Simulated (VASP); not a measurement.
These are PBE GGA, VASP's PBE PAW potentials (set 64) (plane waves; VASP) values and carry that method's errors.

The input files of a VASP run:

KPOINTS:
```
Automatic mesh
0
G
  1 1 1
```

**INCAR**
```
ALGO  =  Fast
EDIFF  =  1E-6
ENCUT  =  400
GGA  =  PE
ISMEAR  =  0
LASPH  =  T
LCHARG  =  F
LMAXMIX  =  4
LORBIT  =  11
LREAL  =  Auto
LVHAR  =  T
LWAVE  =  T
NELM  =  100
NELMIN  =  4
PREC  =  Normal
SIGMA  =  0.05
SYMPREC  =  1E-4
SYSTEM  =  Ga36N36
```

POSCAR:
```
Ga36N36
1
    9.7351913568     0.0000000000     0.0000000000
   -4.8675956784     8.4309217911     0.0000000000
    0.0000000000     0.0000000000    10.5595626730
Ga N
36 36
Direct
  0.2222220000   0.1111110000   0.2495400000
  0.1111110000   0.2222220000   0.4995400000
  0.2222220000   0.1111110000   0.7495400000
  0.1111110000   0.2222220000   0.9995400000
  0.2222220000   0.4444440000   0.2495400000
  0.1111110000   0.5555560000   0.4995400000
  0.2222220000   0.4444440000   0.7495400000
  0.1111110000   0.5555560000   0.9995400000
  0.2222220000   0.7777780000   0.2495400000
  0.1111110000   0.8888890000   0.4995400000
  0.2222220000   0.7777780000   0.7495400000
  0.1111110000   0.8888890000   0.9995400000
  0.5555560000   0.1111110000   0.2495400000
  0.4444440000   0.2222220000   0.4995400000
  0.5555560000   0.1111110000   0.7495400000
  0.4444440000   0.2222220000   0.9995400000
  0.5555560000   0.4444440000   0.2495400000
  0.4444440000   0.5555560000   0.4995400000
  0.5555560000   0.4444440000   0.7495400000
  0.4444440000   0.5555560000   0.9995400000
  0.5555560000   0.7777780000   0.2495400000
  0.4444440000   0.8888890000   0.4995400000
  0.5555560000   0.7777780000   0.7495400000
  0.4444440000   0.8888890000   0.9995400000
  0.8888890000   0.1111110000   0.2495400000
  0.7777780000   0.2222220000   0.4995400000
  0.8888890000   0.1111110000   0.7495400000
  0.7777780000   0.2222220000   0.9995400000
  0.8888890000   0.4444440000   0.2495400000
  0.7777780000   0.5555560000   0.4995400000
  0.8888890000   0.4444440000   0.7495400000
  0.7777780000   0.5555560000   0.9995400000
  0.8888890000   0.7777780000   0.2495400000
  0.7777780000   0.8888890000   0.4995400000
  0.8888890000   0.7777780000   0.7495400000
  0.7777780000   0.8888890000   0.9995400000
  0.2222220000   0.1111110000   0.4379600000
  0.1111110000   0.2222220000   0.1879600000
  0.2222220000   0.1111110000   0.9379600000
  0.1111110000   0.2222220000   0.6879600000
  0.2222220000   0.4444440000   0.4379600000
  0.1111110000   0.5555560000   0.1879600000
  0.2222220000   0.4444440000   0.9379600000
  0.1111110000   0.5555560000   0.6879600000
  0.2222220000   0.7777780000   0.4379600000
  0.1111110000   0.8888890000   0.1879600000
  0.2222220000   0.7777780000   0.9379600000
  0.1111110000   0.8888890000   0.6879600000
  0.5555560000   0.1111110000   0.4379600000
  0.4444440000   0.2222220000   0.1879600000
  0.5555560000   0.1111110000   0.9379600000
  0.4444440000   0.2222220000   0.6879600000
  0.5555560000   0.4444440000   0.4379600000
  0.4444440000   0.5555560000   0.1879600000
  0.5555560000   0.4444440000   0.9379600000
  0.4444440000   0.5555560000   0.6879600000
  0.5555560000   0.7777780000   0.4379600000
  0.4444440000   0.8888890000   0.1879600000
  0.5555560000   0.7777780000   0.9379600000
  0.4444440000   0.8888890000   0.6879600000
  0.8888890000   0.1111110000   0.4379600000
  0.7777780000   0.2222220000   0.1879600000
  0.8888890000   0.1111110000   0.9379600000
  0.7777780000   0.2222220000   0.6879600000
  0.8888890000   0.4444440000   0.4379600000
  0.7777780000   0.5555560000   0.1879600000
  0.8888890000   0.4444440000   0.9379600000
  0.7777780000   0.5555560000   0.6879600000
  0.8888890000   0.7777780000   0.4379600000
  0.7777780000   0.8888890000   0.1879600000
  0.8888890000   0.7777780000   0.9379600000
  0.7777780000   0.8888890000   0.6879600000
```

POTCAR, in this order: Ga N (PBE.64 set). Program: vasp_gam. Read from the step before: WAVECAR.

The run wrote:

File OSZICAR:
```
       N       E                     dE             d eps       ncg     rms          rms(c)
DAV:   1    -0.433067538060E+03   -0.43307E+03   -0.42504E-05   420   0.108E-02    0.166E-02
RMM:   2    -0.433067535616E+03    0.24444E-05   -0.14723E-05   381   0.665E-03    0.135E-02
RMM:   3    -0.433067535867E+03   -0.25153E-06   -0.31457E-06   343   0.351E-03    0.134E-02
RMM:   4    -0.433067535889E+03   -0.22297E-07   -0.36834E-07   287   0.125E-03
   1 F= -.43306754E+03 E0= -.43306754E+03  d E =-.187936E-13
```

OUTCAR:
```
------------------------ aborting loop because EDIFF is reached ----------------------------------------
  FORCE on cell =-STRESS in cart. coord.  units (eV):
  Direction    XX          YY          ZZ          XY          YZ          ZX
  --------------------------------------------------------------------------------------
  Total       -9.2435038     -9.2435011    -21.7609615     -0.0000000      0.0000000      0.0000000
  in kB      -17.0876256    -17.0876206    -40.2275124     -0.0000000      0.0000000      0.0000000
  external PRESSURE =     -24.8009195 kB  Pullay stress =       0.0000000 kB
  volume of cell :      866.69
      direct lattice vectors                 reciprocal lattice vectors
     9.735191357  0.000000000  0.000000000     0.102720117  0.059305496  0.000000000
    -4.867595678  8.430921791  0.000000000     0.000000000  0.118610992  0.000000000
     0.000000000  0.000000000 10.559562673     0.000000000  0.000000000  0.094700892
  FREE ENERGIE OF THE ION-ELECTRON SYSTEM (eV)
  ---------------------------------------------------
  free  energy   TOTEN  =      -433.0675358895 eV

  energy  without entropy=     -433.0675358895  energy(sigma->0) =     -433.06753589

 total charge

# of ion       s       p       d       tot
------------------------------------------
    1        0.987   1.347   0.359   2.693
    2        0.987   1.347   0.359   2.693
    3        0.987   1.347   0.359   2.693
    4        0.987   1.347   0.359   2.693
    5        0.987   1.347   0.359   2.693
    6        0.987   1.347   0.359   2.693
    7        0.987   1.347   0.359   2.693
    8        0.987   1.347   0.359   2.693
    9        0.987   1.347   0.359   2.693
   10        0.987   1.347   0.359   2.693
   11        0.987   1.347   0.359   2.693
   12        0.987   1.347   0.359   2.693
   13        0.987   1.347   0.359   2.693
   14        0.987   1.347   0.359   2.693
   15        0.987   1.347   0.359   2.693
   16        0.987   1.347   0.359   2.693
   17        0.987   1.347   0.359   2.693
   18        0.987   1.347   0.359   2.693
   19        0.987   1.347   0.359   2.693
   20        0.987   1.347   0.359   2.693
   21        0.987   1.347   0.359   2.693
   22        0.987   1.347   0.359   2.693
   23        0.987   1.347   0.359   2.693
   24        0.987   1.347   0.359   2.693
   25        0.987   1.347   0.359   2.693
   26        0.987   1.347   0.359   2.693
   27        0.987   1.347   0.359   2.693
   28        0.987   1.347   0.359   2.693
   29        0.987   1.347   0.359   2.693
   30        0.987   1.347   0.359   2.693
   31        0.987   1.347   0.359   2.693
   32        0.987   1.347   0.359   2.693
   33        0.987   1.347   0.359   2.693
   34        0.987   1.347   0.359   2.693
   35        0.987   1.347   0.359   2.693
   36        0.987   1.347   0.359   2.693
   37        1.229   2.453   0.000   3.682
   38        1.229   2.453   0.000   3.682
   39        1.229   2.453   0.000   3.682
   40        1.229   2.453   0.000   3.682
   41        1.229   2.453   0.000   3.682
   42        1.229   2.453   0.000   3.682
   43        1.229   2.453   0.000   3.682
   44        1.229   2.453   0.000   3.682
   45        1.229   2.453   0.000   3.682
   46        1.229   2.453   0.000   3.682
   47        1.229   2.453   0.000   3.682
   48        1.229   2.453   0.000   3.682
   49        1.229   2.453   0.000   3.682
   50        1.229   2.453   0.000   3.682
   51        1.229   2.453   0.000   3.682
   52        1.229   2.453   0.000   3.682
   53        1.229   2.453   0.000   3.682
   54        1.229   2.453   0.000   3.682
   55        1.229   2.453   0.000   3.682
   56        1.229   2.453   0.000   3.682
   57        1.229   2.453   0.000   3.682
   58        1.229   2.453   0.000   3.682
   59        1.229   2.453   0.000   3.682
   60        1.229   2.453   0.000   3.682
   61        1.229   2.453   0.000   3.682
   62        1.229   2.453   0.000   3.682
   63        1.229   2.453   0.000   3.682
   64        1.229   2.453   0.000   3.682
   65        1.229   2.453   0.000   3.682
   66        1.229   2.453   0.000   3.682
   67        1.229   2.453   0.000   3.682
   68        1.229   2.453   0.000   3.682
   69        1.229   2.453   0.000   3.682
   70        1.229   2.453   0.000   3.682
   71        1.229   2.453   0.000   3.682
   72        1.229   2.453   0.000   3.682
--------------------------------------------------
tot         79.788 136.793  12.910 229.491
```
(Selected blocks of OUTCAR.)

At this cut-off the stress carries a Pulay error, which pulls relaxed volumes low. The supercell is sampled at Γ alone, which is coarse: total energies, pressure and levels can be off, energies of defects by several tenths of an eV.

The cell is a supercell of wurtzite GaN, the stable phase at ambient conditions.
